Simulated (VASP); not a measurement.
```
CELL_PARAMETERS angstrom
      0.00000     2.07727     2.07727
      2.07727     0.00000     2.07727
      2.07727     2.07727     0.00000
ATOMIC_POSITIONS crystal
  Au 0.00000 0.00000 0.00000
```

The numbers are results of PBE GGA, VASP's PBE PAW potentials (set 64) (plane waves; VASP 6.6.1), not measurements. Numerical set-up: 480 eV cut-off, 14×14×14 Γ-centred mesh, first-order Methfessel-Paxton smearing of 0.10 eV, potentials Au.

Stress in GPa, positive for a compressed cell; the cube axes lie along x, y and z, and the ions stay on their sites.

| strain | σxx | σyy | σzz |
|---|---|---|---|
| none | 0.01 | 0.01 | 0.01 |
| εyy = +0.5 %, εzz = +0.5 % | -1.20 | -1.40 | -1.40 |
| εxx = +2.0 %, εyy = +2.0 % | -4.88 | -4.88 | -4.54 |
| εxx = -0.5 %, εyy = -0.5 %, εzz = -0.5 % | 2.22 | 2.22 | 2.22 |
| εzz = +1.5 % | -1.79 | -1.79 | -2.27 |
| εxx = -1.5 %, εzz = -1.5 % | 4.88 | 4.33 | 4.88 |

Q: Fit C11 and C12 to these rows, and predict the stress for εxx = -4.0 %.

A: Least squares on Δσ_i = −C11 ε_i − C12 (ε_j + ε_k) over all components shown gives C11 = 151 GPa and C12 = 125 GPa, and so σxx, σyy, σzz = 6.06, 5.00, 5.00 GPa. The run gave 7.26, 6.26, 6.26 GPa; the difference holds the non-linear terms and numerical noise.

Left out are shears, moved atoms, failed runs and, from the fit, strains over 2.5 %.

The compound is Au in the fcc structure.
